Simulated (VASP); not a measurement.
VASP runs on YSe (space group Fm-3m) share one base input (PBEsol GGA, plane waves, VASP's PBE PAW potentials (set 64)) and change the settings named in each case.

### POSCAR
```
YSe
1.0
  0.0000000000   2.8783850000   2.8783850000
  2.8783850000   0.0000000000   2.8783850000
  2.8783850000   2.8783850000   0.0000000000
Y Se
1 1
direct
  0.5000000000   0.5000000000   0.5000000000
  0.0000000000   0.0000000000   0.0000000000
```

INCAR:
```
ENCUT  =  300   ! plane-wave cut-off (eV)
LWAVE  =  F
SIGMA  =  0.2   ! width (eV)
LASPH  =  T   ! aspherical one-centre terms
LMAXMIX  =  4   ! l cut-off of mixed one-centre charges
SYSTEM  =  YSe
GGA  =  PS
EDIFF  =  1E-6   ! SCF stop (eV)
NELM  =  100
LCHARG  =  F
ALGO  =  Normal   ! blocked Davidson
ISIF  =  2   ! forces and stress, cell fixed
LREAL  =  F
PREC  =  Accurate
ISMEAR  =  0   ! Gaussian
```

**KPOINTS**
```
Automatic mesh
0
gamma
 8 8 8
```

POTCAR, in this order: Y_sv Se (PBE.64 set). Program: vasp_std.

```csv
change,E(σ→0) (eV/atom),pressure (GPa),−TS (eV)
base run,-7.1812,-2.73,-0.0264
"GGA removed, POTCAR Y_sv Se (LDA.64 set)",-7.4433,-4.76,-0.0267
"GGA_COMPAT = .FALSE., LNONCOLLINEAR = .TRUE., LSORBIT = .TRUE., MAGMOM = 0.0 0.0 0.0 0.0 0.0 0.0, program vasp_ncl",-7.2146,-2.72,-0.0264
KPOINTS 6×6×6 Γ-centred mesh,-7.1954,-2.84,-0.0104
```
 Energies of different potentials or functionals have different zeros.  At 300 eV the pressure can carry a Pulay error.

Left out are runs that ran out of time, are held back, or changed the cell or the kind of run, fixed moments of cells without a moment, rows past the twelfth, gaps on odd meshes, pressures of charged cells and columns that move by less than the noise.

The structure comes from a computed database's YSe entry (Fm-3m); how it stands against other phases isn't given here. The cell was not relaxed at this level.
